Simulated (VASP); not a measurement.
Consider the following.

```
CELL_PARAMETERS angstrom
      4.45246     0.00000     0.00000
      0.00000     4.45246     0.00000
      0.00000     0.00000     3.14776
ATOMIC_POSITIONS crystal
  Ir 0.00000 0.00000 0.00000
  Ir 0.50000 0.50000 0.50000
  O  0.30894 0.30894 0.00000
  O  0.80894 0.19106 0.50000
  O  0.19106 0.80894 0.50000
  O  0.69106 0.69106 0.00000
```

Level of theory: LDA (Ceperley-Alder, Perdew-Zunger), VASP's LDA PAW potentials (set 64) (plane waves; VASP 6.6.1). Run with 600 eV cut-off, 10×10×14 Γ-centred mesh, first-order Methfessel-Paxton smearing of 0.10 eV, potentials Ir O.

Each row applies one change to this cell, which was relaxed at other settings and keeps the small stress of the first row; at a fixed cut-off the stress holds a Pulay part, so it need not integrate to ΔE exactly. Stress is in GPa, positive when the cell is compressed.

```json
[
 {"change": "none", "ΔE (meV/atom)": "0.0", "σxx": "-0.33", "σyy": "-0.33", "σzz": "-0.30", "largest shear component, with its sign (GPa)": "0.00"},
 {"change": "biaxial strain of +0.5 % in the xy plane with the ions relaxed", "ΔE (meV/atom)": "1.0", "σxx": "-3.54", "σyy": "-3.54", "σzz": "-2.51", "largest shear component, with its sign (GPa)": "0.00"},
 {"change": "biaxial strain of -0.5 % in the xy plane with the ions relaxed", "ΔE (meV/atom)": "1.1", "σxx": "2.97", "σyy": "2.97", "σzz": "2.22", "largest shear component, with its sign (GPa)": "0.00"},
 {"change": "biaxial strain of +1.0 % in the xy plane with the ions relaxed", "ΔE (meV/atom)": "4.0", "σxx": "-6.56", "σyy": "-6.56", "σzz": "-4.69", "largest shear component, with its sign (GPa)": "0.00"},
 {"change": "biaxial strain of -1.0 % in the xy plane with the ions relaxed", "ΔE (meV/atom)": "[?]", "σxx": "[?]", "σyy": "[?]", "σzz": "[?]", "largest shear component, with its sign (GPa)": "[?]"},
 {"change": "biaxial strain of +1.5 % in the xy plane with the ions relaxed", "ΔE (meV/atom)": "9.0", "σxx": "-9.43", "σyy": "-9.43", "σzz": "-6.76", "largest shear component, with its sign (GPa)": "0.00"},
 {"change": "biaxial strain of -1.5 % in the xy plane with the ions relaxed", "ΔE (meV/atom)": "10.1", "σxx": "10.16", "σyy": "10.16", "σzz": "7.45", "largest shear component, with its sign (GPa)": "0.00"},
 {"change": "biaxial strain of +2.0 % in the xy plane with the ions relaxed", "ΔE (meV/atom)": "[?]", "σxx": "[?]", "σyy": "[?]", "σzz": "[?]", "largest shear component, with its sign (GPa)": "[?]"},
 {"change": "biaxial strain of -2.0 % in the xy plane with the ions relaxed", "ΔE (meV/atom)": "18.1", "σxx": "14.04", "σyy": "14.04", "σzz": "10.28", "largest shear component, with its sign (GPa)": "0.00"},
 {"change": "biaxial strain of +2.5 % in the xy plane with the ions relaxed", "ΔE (meV/atom)": "24.5", "σxx": "-14.73", "σyy": "-14.73", "σzz": "-10.54", "largest shear component, with its sign (GPa)": "0.00"},
 {"change": "biaxial strain of -2.5 % in the xy plane with the ions relaxed", "ΔE (meV/atom)": "28.6", "σxx": "18.10", "σyy": "18.10", "σzz": "13.25", "largest shear component, with its sign (GPa)": "0.00"},
 {"change": "biaxial strain of +3.0 % in the xy plane with the ions relaxed", "ΔE (meV/atom)": "34.9", "σxx": "-17.18", "σyy": "-17.18", "σzz": "-12.26", "largest shear component, with its sign (GPa)": "0.00"},
 {"change": "biaxial strain of -3.0 % in the xy plane with the ions relaxed", "ΔE (meV/atom)": "41.6", "σxx": "22.36", "σyy": "22.36", "σzz": "16.36", "largest shear component, with its sign (GPa)": "0.00"}
]
```

Fill in the missing entries.

- biaxial strain of +2.0 % in the xy plane with the ions relaxed, ΔE (meV/atom): 15.9
- biaxial strain of +2.0 % in the xy plane with the ions relaxed, σxx: -12.15
- biaxial strain of +2.0 % in the xy plane with the ions relaxed, σyy: -12.15
- biaxial strain of +2.0 % in the xy plane with the ions relaxed, σzz: -8.70
- biaxial strain of +2.0 % in the xy plane with the ions relaxed, largest shear component, with its sign (GPa): 0.00
- biaxial strain of -1.0 % in the xy plane with the ions relaxed, ΔE (meV/atom): 4.5
- biaxial strain of -1.0 % in the xy plane with the ions relaxed, σxx: 6.48
- biaxial strain of -1.0 % in the xy plane with the ions relaxed, σyy: 6.48
- biaxial strain of -1.0 % in the xy plane with the ions relaxed, σzz: 4.76
- biaxial strain of -1.0 % in the xy plane with the ions relaxed, largest shear component, with its sign (GPa): 0.00

Failed runs are left out, and for metals the shear rows, which the mesh's noise covers.

The compound is IrO2 in the rutile structure.
